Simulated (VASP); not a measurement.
Level of theory: PBE GGA, VASP's PBE PAW potentials (set 64) (plane waves; VASP).

The input files of a VASP run:

File KPOINTS:
```
K-points
0
G
 15 15 11
```

**POSCAR**
```
CoPt
1.0
  2.6929605581   0.0000000000   0.0000000000
  0.0000000000   2.6929605581   0.0000000000
  0.0000000000   0.0000000000   3.7152499222
Co Pt
1 1
Direct
  0.0000000000   0.0000000000   0.0000000000
  0.5000000000   0.5000000000   0.5000000000
```

INCAR:
```
SYSTEM = CoPt
PREC = Accurate; ENCUT = 400; LREAL = F
LASPH = T
EDIFF = 1E-7; NELM = 100; ALGO = Normal
LMAXMIX = 6
ISMEAR = -5
GGA = PE
MAGMOM = 1.9 0.4
ISPIN = 2
ISIF = 2
LWAVE = F; LCHARG = T; LORBIT = 11
NEDOS = 601
```

POTCAR, in this order: Co Pt (PBE.64 set). Program: vasp_std.

### Question
What will the output report for the number of irreducible k-points (NKPTS), number of bands (NBANDS), largest plane-wave count, number of space-group operations, FFT grid (NGX, NGY, NGZ)?

### Answer

```yaml
number of irreducible k-points (NKPTS): 216
number of bands (NBANDS): 14
largest_plane_wave_count: 505
number_of_space_group_operations: 16
FFT grid (NGX, NGY, NGZ): 18 × 18 × 24
```

The compound is CoPt in the L1_0 structure. It was relaxed first.
